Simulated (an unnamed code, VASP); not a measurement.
# BiTeBr: VASP beside the unnamed code

One calculation is typed for both programs; each brings its own data sets. How far apart do they land? The cell is taken from a series of runs on this material, whose earlier steps may have relaxed, scaled, displaced or heated it; both programs get it as it stands.

Method: plane waves, with VASP 6.6.1 beside it; HSE06, in the unnamed code.

## 1. Set-up

The cell holds 3 atoms: 1 Bi, 1 Te and 1 Br. Cell: a = 4.228 Å, b = 4.228 Å, c = 30.900 Å, α = 90.0°, β = 90.0°, γ = 120.0°. Vacuum lies along c.

## 2. VASP: single point, HSE06

A single point takes one fixed geometry, so differences don't come from the geometry; what else differs is listed under the comparison.

Lines of VASP's logs that name or quote its potential files are left out.

The run reads the wave functions of an earlier VASP run, which isn't shown here.

The input, INCAR:

```
SYSTEM = BiTeBr
PREC = Accurate
ENCUT = 400
EDIFF = 1E-06
NELM = 100
ISMEAR = 0
SIGMA = 0.01
LREAL = .FALSE.
ALGO = Normal
LHFCALC = .TRUE.
AEXX = 0.25
GGA = PE
HFSCREEN = 0.208
LASPH = .TRUE.
NBANDS = 20
PRECFOCK = Fast
LORBIT = 11
LWAVE = .FALSE.
LCHARG = .FALSE.
NCORE = 8
ISIF = 2
LDIPOL = .TRUE.
IDIPOL = 3
DIPOL = 0.5 0.5 0.501
LVHAR = .TRUE.
```

The input, POSCAR:

```
BiTeBr
1.0
    4.2283714997      0.0000000000      0.0000000000
   -2.1141857498      3.6618771354      0.0000000000
    0.0000000000      0.0000000000     30.9000000000
Bi Te Br
1 1 1
Direct
    0.3333333333      0.6666666667      0.5025204869
    0.6666666667      0.3333333333      0.5623106309
    0.6666666667      0.3333333333      0.4376893691
```

The input, KPOINTS:

```
Automatic mesh
0
Gamma
3 3 1
0 0 0
```

Potentials, in the order of the species: Bi_d, Te and Br (PBE family, release 64).

Started as:

```bash
$ mpirun -np 8 vasp_std
```

Numbers of over 12 decimals in the logs are rounded to 6 here.

What it wrote:

```text
[banner, memory and clock lines left out]
running    8 mpi-ranks, on    1 nodes
 distrk:  each k-point on    8 cores,    1 groups
 distr:  one band on    8 cores,    1 groups

 POSCAR found type information on POSCAR BiTeBr
 POSCAR found :  3 types and       3 ions
|                                                                             |
|           W    W    AA    RRRRR   N    N  II  N    N   GGGG   !!!           |
|           W    W   A  A   R    R  NN   N  II  NN   N  G    G  !!!           |
|           W    W  A    A  R    R  N N  N  II  N N  N  G       !!!           |
|           W WW W  AAAAAA  RRRRR   N  N N  II  N  N N  G  GGG   !            |
|           WW  WW  A    A  R   R   N   NN  II  N   NN  G    G                |
|           W    W  A    A  R    R  N    N  II  N    N   GGGG   !!!           |
|                                                                             |
|     For optimal performance we recommend to set                             |
|       NCORE = 2 up to number-of-cores-per-socket                            |
|     NCORE specifies how many cores store one orbital (NPAR=cpu/NCORE).      |
|     This setting can greatly improve the performance of VASP for DFT.       |
|     The default, NCORE=1 might be grossly inefficient on modern             |
|     multi-core architectures or massively parallel machines. Do your        |
|     Unfortunately you need to use the default for GW and RPA                |
|     calculations (for HF NCORE is supported but not extensively tested      |
|     yet).                                                                   |
|                                                                             |

 LDA part: xc-table for (Slater+PW92), standard interpolation
 found WAVECAR, reading the header
 POSCAR, INCAR and KPOINTS ok, starting setup
 FFT: planning ... GRIDC
 FFT: planning ... GRID_SOFT
 FFT: planning ... GRID
 reading WAVECAR
 the WAVECAR file was read successfully
 initial charge from wavefunction
 entering main loop
       N       E                     dE             d eps       ncg     rms          rms(c)
DAV:   1    -0.119087276341E+02   -0.11909E+02   -0.13582E+00   128   0.807E+00    0.969E+00
DAV:   2    -0.119153066657E+02   -0.65790E-02   -0.76127E-02   132   0.165E+00    0.623E+00
DAV:   3    -0.119131615994E+02    0.21451E-02   -0.17645E-02   160   0.600E-01    0.399E+00
DAV:   4    -0.119134017030E+02   -0.24010E-03   -0.24625E-03   144   0.246E-01    0.246E+00
DAV:   5    -0.119132653761E+02    0.13633E-03   -0.29752E-04   140   0.123E-01    0.149E+00
DAV:   6    -0.119132497009E+02    0.15675E-04   -0.16402E-04   136   0.604E-02    0.893E-01
DAV:   7    -0.119132491370E+02    0.56391E-06   -0.23590E-05   136   0.235E-02    0.540E-01
DAV:   8    -0.119132557722E+02   -0.66352E-05   -0.12724E-05   140   0.157E-02    0.328E-01
DAV:   9    -0.119132672397E+02   -0.11468E-04   -0.39854E-06   120   0.838E-03    0.200E-01
DAV:  10    -0.119132782645E+02   -0.11025E-04   -0.13051E-06   112   0.578E-03    0.122E-01
DAV:  11    -0.119132874088E+02   -0.91443E-05   -0.91291E-07   112   0.421E-03    0.747E-02
DAV:  12    -0.119132951888E+02   -0.77800E-05   -0.63583E-07   108   0.302E-03    0.462E-02
DAV:  13    -0.119133015662E+02   -0.63773E-05   -0.52218E-07   108   0.259E-03    0.290E-02
DAV:  14    -0.119133070992E+02   -0.55330E-05   -0.42792E-07   104   0.217E-03    0.186E-02
[...]
DAV:  18    -0.119133214918E+02   -0.26479E-05   -0.19966E-07   100   0.127E-03    0.453E-03
DAV:  19    -0.119133238820E+02   -0.23902E-05   -0.17754E-07   104   0.120E-03    0.365E-03
DAV:  20    -0.119133257611E+02   -0.18791E-05   -0.14915E-07    92   0.109E-03    0.307E-03
DAV:  21    -0.119133274287E+02   -0.16676E-05   -0.13096E-07    96   0.103E-03    0.266E-03
DAV:  22    -0.119133287778E+02   -0.13491E-05   -0.12682E-07    92   0.975E-04    0.245E-03
DAV:  23    -0.119133298698E+02   -0.10920E-05   -0.99677E-08    88   0.904E-04    0.221E-03
DAV:  24    -0.119133308750E+02   -0.10053E-05   -0.97350E-08    84   0.864E-04    0.206E-03
DAV:  25    -0.119133316698E+02   -0.79481E-06   -0.81629E-08    80   0.799E-04
   1 F= -.11913332E+02 E0= -.11913332E+02  d E =-.127716E-13
```

From OUTCAR (step 2):

```text
ion  position               nearest neighbor table
   1  0.333  0.667  0.503-   2 3.06   2 3.06   2 3.06   3 3.16   3 3.16   3 3.16
   2  0.667  0.333  0.562-   1 3.06   1 3.06   1 3.06
   3  0.667  0.333  0.438-   1 3.16   1 3.16   1 3.16

  LATTYP: Found a hexagonal cell.
 ALAT       =     4.2283714997
 C/A-ratio  =     7.3077779477

 Subroutine GETGRP returns: Found  6 space group operations
 (whereof  6 operations were pure point group operations)

The static configuration has the point symmetry C_3v.

 Found      3 irreducible k-points:

   k-points           NKPTS =      3   k-points in BZ     NKDIM =      9   number of bands    NBANDS=     20

   dimension x,y,z NGX =    28 NGY =   28 NGZ =  210
   dimension x,y,z NGXF=    56 NGYF=   56 NGZF=  420

   ENCUT  =  400.0 eV  29.40 Ry    5.42 a.u.   6.90  6.90 50.39*2*pi/ulx,y,z

   NELECT =      28.0000    total number of electrons

 k-points in reciprocal lattice and weights: Automatic mesh
   0.00000000  0.00000000  0.00000000       0.111
   0.33333333  0.00000000  0.00000000       0.667
   0.33333333  0.33333333  0.00000000       0.222

  exchange ACFDT corr.  =         0.00000000  see jH, gK, PRB 81, 115126

 dipolmoment           0.000000      0.000000     -0.116517 electrons x Angstroem

 average (electrostatic) potential at core
       1-109.0543       2 -93.7874       3 -64.9696

 E-fermi :  -4.6295

 k-point     1 :       0.0000    0.0000    0.0000
  band No.  band energies     occupation
    ...
     10      -6.0936      2.00000
     11      -6.0936      2.00000
     12      -5.3112      2.00000
     13      -4.6798      2.00000
     14      -4.6798      2.00000
     15      -1.7519      0.00000
     16      -1.5454      0.00000
     17      -1.5454      0.00000
     18       1.1284      0.00000
     19       1.7356      0.00000
    ...

 k-point     2 :       0.3333    0.0000    0.0000
  band No.  band energies     occupation
    ...
     10      -7.5719      2.00000
     11      -6.7772      2.00000
     12      -5.7988      2.00000
     13      -5.3774      2.00000
     14      -5.2656      2.00000
     15      -2.0656      0.00000
     16      -0.8012      0.00000
     17      -0.7364      0.00000
     18       1.9469      0.00000
     19       2.8144      0.00000
    ...

 k-point     3 :       0.3333    0.3333    0.0000
  band No.  band energies     occupation
    ...
     10      -7.9120      2.00000
     11      -7.8441      2.00000
     12      -6.6036      2.00000
     13      -5.3549      2.00000
     14      -5.2608      2.00000
     15      -2.2103      0.00000
     16      -0.1403      0.00000
     17      -0.1041      0.00000
     18       3.4467      0.00000
     19       3.5794      0.00000
    ...

  Total       -0.4275705     -0.4275705     -1.5253972     -0.0000000     -0.0000000      0.0000000
  in kB       -1.4318019     -1.4318019     -5.1080852     -0.0000000     -0.0000000      0.0000000
  external PRESSURE =      -2.6572296 kB  Pullay stress =       0.0000000 kB

  energy-cutoff  :      400.00
  volume of cell :      478.45
      direct lattice vectors                 reciprocal lattice vectors
     4.228371500  0.000000000  0.000000000     0.236497668  0.136541992  0.000000000
    -2.114185750  3.661877135  0.000000000     0.000000000  0.273083985  0.000000000
     0.000000000  0.000000000 30.900000000     0.000000000  0.000000000  0.032362460

 POSITION                                       TOTAL-FORCE (eV/Angst)
 -----------------------------------------------------------------------------------
     -0.00000      2.44125     15.52788        -0.000000      0.000000      0.299874
      2.11419      1.22063     17.37540         0.000000     -0.000000     -0.540009
      2.11419      1.22063     13.52460        -0.000000     -0.000000      0.240135
 -----------------------------------------------------------------------------------
    total drift:                                0.000001      0.000000      0.001042

  FREE ENERGIE OF THE ION-ELECTRON SYSTEM (eV)
  ---------------------------------------------------
  free  energy   TOTEN  =       -11.9133316698 eV

  energy  without entropy=      -11.9133316698  energy(sigma->0) =      -11.91333167

 vacuum level on the upper side and lower side of the slab         1.394         2.754

 total charge
# of ion       s       p       d       tot
------------------------------------------
    1        1.672   1.008   9.946  12.626
    2        1.353   2.081   0.020   3.453
    3        1.613   3.228   0.009   4.851
--------------------------------------------------
tot          4.638   6.318   9.975  20.930
```

The k-mesh is coarse for exact exchange; levels may shift by about 0.1 eV on a finer one.

(Part 1 of 2 ends here.)

[Lines on the potential files, build, host, timing and source positions are cut from VASP's logs without a mark.]

[Logs are printed without paths, hosts, clocks, repeated set-up lines and the standing remarks that a program may print on its own settings, such as how far it seeks lower states.]

[Hosts, paths, dates, database ids (printed as entryN), source tags and the programs' standing remarks are cut or masked in the printed files.]

[VASP runs that did not converge can be left out without a line of their own.]
